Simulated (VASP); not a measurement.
The cell holds one Ca (fcc) (210) slab, with vacuum along c, ions free to move until forces fall under 0.03 eV/Å, no reconstruction beyond this cell, dipole correction on.

Here is the system:

```
Ca
1.0
    6.76656     0.00000     0.00000
    4.51104     5.04350     0.00000
    0.00000     0.00000    29.67660
Ca
12
Direct
  0.34672   0.34672   0.27278
  0.64861   0.64861   0.31423
  0.95081   0.95081   0.35288
  0.25208   0.25208   0.39499
  0.55021   0.55021   0.43707
  0.84976   0.84976   0.47882
  0.15024   0.15024   0.52118
  0.44979   0.44979   0.56293
  0.74792   0.74792   0.60501
  0.04919   0.04919   0.64712
  0.35139   0.35139   0.68577
  0.65328   0.65328   0.72722
```

These are PBE GGA, VASP's PBE PAW potentials (set 64) (plane waves; VASP) values and carry that method's errors. Run with 400 eV cut-off, 6×6×1 Γ-centred mesh, first-order Methfessel-Paxton smearing of 0.10 eV, potentials Ca_sv.

```yaml
surface_energy: 0.56 J/m²
work_function: 2.73 eV
band gap (on the k-mesh): none (metal, semimetal or under 0.01 eV)
```

The cell is a thin slab with vacuum, built from Ca (fcc): (210) face.
